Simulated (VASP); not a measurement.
# Si4Br in VASP: work function with PBE

Aim: the work function of Si4Br with PBE.

Program: VASP 6.6.1. These are calculated values, not measurements. Logs are shortened: lines on timing, memory, paths and dates and some standing lists are left out, and cuts for length are marked.

## 1. The slab as given

The cell holds a slab with vacuum, 10 atoms: a = 3.847 Å, b = 3.847 Å, c = 28.707 Å, α = 90.00°, β = 90.00°, γ = 120.00°.

The cell was built by a generator and needn't be a form met in nature.

## 2. Work function, PBE

Input file INCAR:

```
PREC = Accurate
ENCUT = 520
EDIFF = 1E-6
ISMEAR = 0
SIGMA = 0.03
LREAL = False
LASPH = True
NELM = 100
ALGO = Normal
ISIF = 2
LWAVE = False
LCHARG = True
LDIPOL = True
IDIPOL = 3
DIPOL = 0.5 0.5 0.500
GGA = PE
LVHAR = True
LVACPOTAV = True
KPAR = 4
```

Input file KPOINTS:

```
regular mesh
0
Gamma
  8 8 1
```

Input file POSCAR:

```
Si4Br                                   
1.0
    3.8466609000      0.0000000000      0.0000000000
   -1.9233304000      3.3313061000      0.0000000000
    0.0000000000      0.0000000000     28.7075000000
  Si              Br            
     8     2
Direct
     1.0000000000000000    0.0000000000000000    0.3215047981879141
     0.6666669999999968    0.3333330000000032    0.3485728865239562
     0.6666669999999968    0.3333330000000032    0.4310708304279041
     0.3333330000000032    0.6666669999999968    0.4588277963137443
     0.3333330000000032    0.6666669999999968    0.5411756936862603
     0.0000000000000000    0.0000000000000000    0.5689326595721006
     0.0000000000000000    0.0000000000000000    0.6514271134760439
     0.6666669999999968    0.3333330000000032    0.6784952018120859
     0.6666669999999968    0.3333330000000032    0.7565726318203220
     1.0000000000000000    1.0000000000000000    0.2434273681796778
```

Potentials or basis: VASP PAW PBE potentials, release 64 (Si, Br).

On the command line:

```
$ cat potpaw_PBE.64/Si/POTCAR potpaw_PBE.64/Br/POTCAR > POTCAR
$ mpirun -np 4 vasp_std > vasp.out
```

OUTCAR:

```text
PREC = Accurate
   ENCUT = 520
   EDIFF = 1E-6
   ISMEAR = 0
   LREAL = False
   LASPH = True
   NELM = 100
   ISIF = 2
   GGA = PE

 ion  position               nearest neighbor table
   1  0.000  0.000  0.322-  10 2.24   2 2.35   2 2.35   2 2.35
   2  0.667  0.333  0.349-   1 2.35   1 2.35   1 2.35   3 2.37
   3  0.667  0.333  0.431-   4 2.36   4 2.36   4 2.36   2 2.37
   4  0.333  0.667  0.459-   3 2.36   3 2.36   3 2.36   5 2.36
   5  0.333  0.667  0.541-   6 2.36   6 2.36   6 2.36   4 2.36
   6  0.000  0.000  0.569-   5 2.36   5 2.36   5 2.36   7 2.37
   7  0.000  0.000  0.651-   8 2.35   8 2.35   8 2.35   6 2.37
   8  0.667  0.333  0.678-   9 2.24   7 2.35   7 2.35   7 2.35
   9  0.667  0.333  0.757-   8 2.24
  10  0.000  0.000  0.243-   1 2.24

  LATTYP: Found a hexagonal cell.
 ALAT       =     3.8466609000
 C/A-ratio  =     7.4629661273

  Lattice vectors:

 A1 = (   3.8466609000,   0.0000000000,   0.0000000000)
 A2 = (  -1.9233304000,   3.3313061000,   0.0000000000)
 A3 = (   0.0000000000,   0.0000000000,  28.7075000000)

Analysis of symmetry for initial positions (statically):
=====================================================================
 Subroutine PRICEL returns:
 Original cell was already a primitive cell.

 Routine SETGRP: Setting up the symmetry group for a
 hexagonal supercell.

 Subroutine GETGRP returns: Found 12 space group operations
 (whereof  6 operations were pure point group operations)
 out of a pool of 24 trial point group operations.

The static configuration has the point symmetry C_3v.
 The point group associated with its full space group is D_3d.

Analysis of symmetry for dynamics (positions and initial velocities):
=====================================================================
 Subroutine PRICEL returns:
 Original cell was already a primitive cell.

 Routine SETGRP: Setting up the symmetry group for a
 hexagonal supercell.

 Subroutine GETGRP returns: Found 12 space group operations
 (whereof  6 operations were pure point group operations)
 out of a pool of 24 trial point group operations.

The dynamic configuration has the point symmetry C_3v.
 The point group associated with its full space group is D_3d.

 Subroutine INISYM returns: Found 12 space group operations
 (whereof  6 operations are pure point group operations),
 and found     1 'primitive' translations

----------------------------------------------------------------------------------------

                                     Primitive cell

  volume of cell :     367.8695

  direct lattice vectors                    reciprocal lattice vectors
     3.846660900  0.000000000  0.000000000     0.259965728  0.150091277  0.000000000
    -1.923330400  3.331306100  0.000000000     0.000000000  0.300182562  0.000000000
     0.000000000  0.000000000 28.707500000     0.000000000  0.000000000  0.034834103

  length of vectors
     3.846660900  3.846660910 28.707500000     0.300182563  0.300182562  0.034834103

  position of ions in fractional coordinates (direct lattice)
     0.000000000  0.000000000  0.321504798
     0.666667000  0.333333000  0.348572887
     0.666667000  0.333333000  0.431070830
     0.333333000  0.666667000  0.458827796
     0.333333000  0.666667000  0.541175694
     0.000000000  0.000000000  0.568932660
     0.000000000  0.000000000  0.651427113
     0.666667000  0.333333000  0.678495202
     0.666667000  0.333333000  0.756572632
     0.000000000  0.000000000  0.243427368

  ion indices of the primitive-cell ions
   primitive index   ion index
                 1           1
                 2           2
                 3           3
                 4           4
                 5           5
                 6           6
                 7           7
                 8           8
                 9           9
                10          10

----------------------------------------------------------------------------------------

 KPOINTS: regular mesh

Automatic generation of k-mesh.
 Grid dimensions read from file:
 generate k-points for:    8    8    1

 Generating k-lattice:

  Cartesian coordinates                     Fractional coordinates (reciprocal lattice)
     0.032495716  0.018761410  0.000000000     0.125000000  0.000000000  0.000000000
     0.000000000  0.037522820  0.000000000     0.000000000  0.125000000  0.000000000
     0.000000000  0.000000000  0.034834103     0.000000000  0.000000000  1.000000000

  Length of vectors
     0.037522820  0.037522820  0.034834103

  Shift w.r.t. Gamma in fractional coordinates (k-lattice)
     0.000000000  0.000000000  0.000000000

 Subroutine IBZKPT returns following result:
 ===========================================

 Found     10 irreducible k-points:

 Following reciprocal coordinates:
            Coordinates               Weight
  0.000000  0.000000  0.000000      1.000000
  0.125000  0.000000  0.000000      6.000000
  0.250000  0.000000  0.000000      6.000000
  0.375000  0.000000  0.000000      6.000000
  0.500000  0.000000  0.000000      3.000000
  0.125000  0.125000  0.000000      6.000000
  0.250000  0.125000  0.000000     12.000000
  0.375000  0.125000  0.000000     12.000000
  0.250000  0.250000  0.000000      6.000000
  0.375000  0.250000  0.000000      6.000000
   k-points           NKPTS =     10   k-points in BZ     NKDIM =     10   number of bands    NBANDS=     29
   number of dos      NEDOS =    301   number of ions     NIONS =     10
   total plane-waves  NPLWV = 194400
   dimension x,y,z NGX =    30 NGY =   30 NGZ =  216
   dimension x,y,z NGXF=    60 NGYF=   60 NGZF=  432
   ions per type =               8   2
   NGX,Y,Z   is equivalent  to a cutoff of  12.97, 12.97, 12.51 a.u.
   NGXF,Y,Z  is equivalent  to a cutoff of  25.93, 25.93, 25.02 a.u.
 SYSTEM =  unknown system
   PREC   = accura    normal or accurate (medium, high low for compatibility)
   ISTART =      0    job   : 0-new  1-cont  2-samecut
   ICHARG =      2    charge: 1-file 2-atom 10-const
   ISPIN  =      1    spin polarized calculation?
   LNONCOLLINEAR =      F non collinear calculations
   LSORBIT =      F    spin-orbit coupling
   LASPH  =      T    aspherical Exc in radial PAW
   ENCUT  =  520.0 eV  38.22 Ry    6.18 a.u.   7.15  7.15 53.38*2*pi/ulx,y,z
   NELM   =    100;   NELMIN=  2; NELMDL= -5     # of ELM steps
   EDIFF  = 0.1E-05   stopping-criterion for ELM
   LREAL  =      F    real-space projection
   EDIFFG = 0.1E-04   stopping-criterion for IOM
   NSW    =      0    number of steps for IOM
   IBRION =     -1    ionic relax: 0-MD 1-quasi-New 2-CG
   NFREE  =      0    steps in history (QN), initial steepest desc. (CG)
   ISIF   =      2    stress and relaxation
   ISYM   =      2    0-nonsym 1-usesym 2-fastsym
   POTIM  = 0.5000    time-step for ionic-motion
   TEBEG  =    0.0;   TEEND  =   0.0 temperature during run
   PSTRESS=    0.0 pullay stress
   NELECT =      46.0000    total number of electrons
   NUPDOWN=      -1.0000    fix difference up-down
   EMIN   =  10.00;   EMAX   =-10.00  energy-range for DOS
   EFERMI =   0.00;   METHOD = LEGACY
   ISMEAR =     0;   SIGMA  =   0.03  broadening in eV -4-tet -1-fermi 0-gaus
   EFERMI_NEDOS =   21; number of points for ismear=-14 and -15
   IALGO  =     38    algorithm
   IMIX   =      4    mixing-type and parameters
     AMIX     =   0.40;   BMIX     =  1.00
     AMIX_MAG =   1.60;   BMIX_MAG =  1.00
  volume/ion in A,a.u.               =      36.79       248.25
  Fermi-wavevector in a.u.,A,eV,Ry     =   0.818646  1.547017  9.118371  0.670181
  Thomas-Fermi vector in A             =   1.929310
   LORBIT       =      0    0 simple, 1 ext, 2 COOP (PROOUT), +10 PAW based schemes
   GGA     = PE    functional components
   LHFCALC =     F    Hartree Fock is set to
   AEXX    =    0.0000 exact exchange contribution
   IVDW    =     0    specifies the selected vdW correction
   LEPSILON=     F    determine dielectric tensor
   LRPA    =     F    only Hartree local field effects (RPA)
 non-spin polarized calculation
 Gauss-broadening in eV      SIGMA  =   0.03
  energy-cutoff  :      520.00
  volume of cell :      367.87
 maximum number of plane-waves:      9956
 NGX is ok and might be reduce to    30
   NGX = 15   NGY = 15   NGZ =107

 number of electron      45.9999999 magnetization

 dipolmoment           0.000000      0.000000     -0.000848 electrons x Angstroem

 Free energy of the ion-electron system (eV)
  ---------------------------------------------------
  ext. energy  EPLUGINS =         0.00000000
  ---------------------------------------------------
  free energy    TOTEN  =       -48.37546262 eV

  energy without entropy =      -48.37546262  energy(sigma->0) =      -48.37546262

 E-fermi :   0.7585     XC(G=0):  -5.8383

 val. band max:        0.6089518137   @ k =   0.0000   0.0000   0.0000
 cond. band min:       1.4419484104   @ k =   0.5000   0.0000   0.0000
 fundamental gap:      0.8329965967
 Fermi energy:         0.7585140837

 k-point     1 :       0.0000    0.0000    0.0000
  band No.  band energies     occupation
      1     -14.6095      2.00000
      2     -14.5975      2.00000
      3     -11.1489      2.00000
      4     -10.6481      2.00000
      5      -9.9457      2.00000
      6      -9.3025      2.00000
[... 21 lines left out ...]
     28       3.4378      0.00000
     29       3.4378      0.00000

 k-point     2 :       0.1250    0.0000    0.0000
  band No.  band energies     occupation
      1     -14.5636      2.00000
      2     -14.5516      2.00000
      3     -10.9702      2.00000
      4     -10.4744      2.00000
      5      -9.7761      2.00000
      6      -9.1284      2.00000
[... 21 lines left out ...]
     28       3.4348      0.00000
     29       3.8251      0.00000

 k-point     3 :       0.2500    0.0000    0.0000
  band No.  band energies     occupation
      1     -14.4493      2.00000
      2     -14.4374      2.00000
      3     -10.4450      2.00000
      4      -9.9656      2.00000
      5      -9.2816      2.00000
      6      -8.6214      2.00000
[... 21 lines left out ...]
     28       3.3516      0.00000
     29       3.8446      0.00000

 k-point     4 :       0.3750    0.0000    0.0000
  band No.  band energies     occupation
      1     -14.3299      2.00000
      2     -14.3179      2.00000
      3      -9.6281      2.00000
      4      -9.1899      2.00000
      5      -8.5533      2.00000
      6      -7.8882      2.00000
[... 21 lines left out ...]
     28       2.6615      0.00000
     29       3.4217      0.00000

 k-point     5 :       0.5000    0.0000    0.0000
  band No.  band energies     occupation
      1     -14.2788      2.00000
      2     -14.2668      2.00000
      3      -8.9224      2.00000
      4      -8.6422      2.00000
      5      -8.1813      2.00000
      6      -7.5659      2.00000
[... 21 lines left out ...]
     28       2.4421      0.00000
     29       3.1314      0.00000

 k-point     6 :       0.1250    0.1250    0.0000
  band No.  band energies     occupation
      1     -14.4833      2.00000
      2     -14.4714      2.00000
      3     -10.6177      2.00000
      4     -10.1325      2.00000
      5      -9.4431      2.00000
      6      -8.7867      2.00000
[... 21 lines left out ...]
     28       3.7245      0.00000
     29       3.9989      0.00000

 k-point     7 :       0.2500    0.1250    0.0000
  band No.  band energies     occupation
      1     -14.3657      2.00000
      2     -14.3538      2.00000
      3      -9.9387      2.00000
      4      -9.4791      2.00000
      5      -8.8144      2.00000
      6      -8.1427      2.00000
[... 21 lines left out ...]
     28       3.6341      0.00000
     29       3.6536      0.00000

 k-point     8 :       0.3750    0.1250    0.0000
  band No.  band energies     occupation
      1     -14.2793      2.00000
      2     -14.2674      2.00000
      3      -9.0561      2.00000
      4      -8.6855      2.00000
      5      -8.1463      2.00000
      6      -7.5031      2.00000
[... 21 lines left out ...]
     28       3.1468      0.00000
     29       3.5307      0.00000

 k-point     9 :       0.2500    0.2500    0.0000
  band No.  band energies     occupation
      1     -14.2799      2.00000
      2     -14.2680      2.00000
      3      -9.1511      2.00000
      4      -8.7424      2.00000
      5      -8.1429      2.00000
      6      -7.4501      2.00000
[... 21 lines left out ...]
     28       4.4824      0.00000
     29       4.8406      0.00000

 k-point    10 :       0.3750    0.2500    0.0000
  band No.  band energies     occupation
      1     -14.2437      2.00000
      2     -14.2318      2.00000
      3      -8.4155      2.00000
      4      -8.2200      2.00000
      5      -7.9068      2.00000
      6      -7.1902      2.00000
[... 21 lines left out ...]
     28       3.9347      0.00000
     29       4.7267      0.00000

------------------------ aborting loop because EDIFF is reached ----------------------------------------

  FORCE on cell =-STRESS in cart. coord.  units (eV):
  Direction    XX          YY          ZZ          XY          YZ          ZX
  --------------------------------------------------------------------------------------
  -------------------------------------------------------------------------------------
  Total        2.7520565      2.7520566      0.0563974      0.0000000     -0.0000000      0.0000000
  in kB       11.9859957     11.9859960      0.2456270      0.0000002     -0.0000000      0.0000000
  external PRESSURE =       8.0725396 kB  Pullay stress =       0.0000000 kB

 VOLUME and BASIS-vectors are now :
 -----------------------------------------------------------------------------
  energy-cutoff  :      520.00
  volume of cell :      367.87
      direct lattice vectors                 reciprocal lattice vectors
     3.846660900  0.000000000  0.000000000     0.259965728  0.150091277  0.000000000
    -1.923330400  3.331306100  0.000000000     0.000000000  0.300182562  0.000000000
     0.000000000  0.000000000 28.707500000     0.000000000  0.000000000  0.034834103

 POSITION                                       TOTAL-FORCE (eV/Angst)
 -----------------------------------------------------------------------------------
      0.00000      0.00000      9.22960         0.000000     -0.000000      0.000617
      1.92333      1.11043     10.00666        -0.000000      0.000000     -0.002172
      1.92333      1.11043     12.37497        -0.000000      0.000000      0.003085
     -0.00000      2.22087     13.17180         0.000000     -0.000000     -0.009004
     -0.00000      2.22087     15.53580        -0.000000      0.000000      0.009004
      0.00000      0.00000     16.33263         0.000000      0.000000     -0.003085
      0.00000      0.00000     18.70084         0.000000     -0.000000      0.002172
      1.92333      1.11043     19.47790        -0.000000      0.000000     -0.000617
      1.92333      1.11043     21.71931         0.000000      0.000000      0.003654
      0.00000      0.00000      6.98819         0.000000     -0.000000     -0.003654
 -----------------------------------------------------------------------------------
    total drift:                               -0.001448      0.000836     -0.040033

  FREE ENERGIE OF THE ION-ELECTRON SYSTEM (eV)
  ---------------------------------------------------
  free  energy   TOTEN  =       -48.3754626191 eV

  energy  without entropy=      -48.3754626191  energy(sigma->0) =      -48.37546262

 vacuum level on the upper side and lower side of the slab         5.905         5.917
```

It took 90 s on 4 MPI ranks of Intel Xeon Platinum 8488C (Sapphire Rapids), shared host; peak memory 0.48 GiB.

Results:

```
Free energy                            : -48.3755 eV
Largest force                          : 0.009 eV/Å
Band gap on the k mesh                 : 0.83 eV, indirect (least direct gap 1.56 eV)
Ionisation potential of the upper face : 5.30 eV
```

Forces in eV/Å, atoms in the order of the input:
```
Si   0.000  0.000  0.001
Si   0.000  0.000 -0.002
Si   0.000  0.000  0.003
Si   0.000  0.000 -0.009
Si   0.000  0.000  0.009
Si   0.000  0.000 -0.003
Si   0.000  0.000  0.002
Si   0.000  0.000 -0.001
Br   0.000  0.000  0.004
Br   0.000  0.000 -0.004
```

Levels at points of the mesh, in eV from the valence-band top:
```
           k point  band 20  band 21  band 22  band 23  band 24  band 25  band 26  band 27
(0.00, 0.00, 0.00)    -0.21    -0.21     0.00     0.00     1.56     1.65     2.04     2.20
(0.50, 0.00, 0.00)    -1.83    -1.75    -1.16    -1.02     0.83     1.16     1.26     1.80
```
